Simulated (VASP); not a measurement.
```xyz
2
Lattice="1.7474 -3.0265 0.0000 1.7474 3.0265 0.0000 0.0000 0.0000 5.5932" Properties=species:S:1:pos:R:3 pbc="T T T"
Tl     1.7474     1.0088     1.3983
Tl     1.7474    -1.0088     4.1949
```

Method: optB86b-vdW, VASP's PBE PAW potentials (set 64) (plane waves; VASP). Numerical set-up: 520 eV cut-off, 12×12×7 Γ-centred mesh, first-order Methfessel-Paxton smearing of 0.10 eV, potentials Tl_d.

Problem. The ions and cell shape at fixed volume are relaxed. What does this cell relax into?

Solution. 
```xyz
2
Lattice="1.7727 -3.0704 0.0000 1.7727 3.0704 0.0000 0.0000 0.0000 5.4346" Properties=species:S:1:pos:R:3 pbc="T T T"
Tl     1.7727     1.0235     1.3586
Tl     1.7727    -1.0235     4.0759
```
Space group P6_3/mmc (194), at a tolerance of 0.03 Å.

Problem. How much energy does the relaxation gain?

Solution. The energy (σ→0) changes by -4.4 meV/atom, in 4 ionic steps.

| step | E(σ→0) (eV) | max force (eV/Å) | pressure (GPa) | volume (Å³) |
|---|---|---|---|---|
| 1 | 1.5519 | 0.000 | -0.02 | 59.16 |
| 2 | 1.5482 | 0.000 | 0.00 | 59.16 |
| 3 | 1.5431 | 0.000 | 0.14 | 59.16 |
| 4 | 1.5431 | 0.000 | 0.12 | 59.16 |

The compound is Tl in the hcp structure. This run relaxes it. Symmetry was kept, so distortions that lower it aren't found.
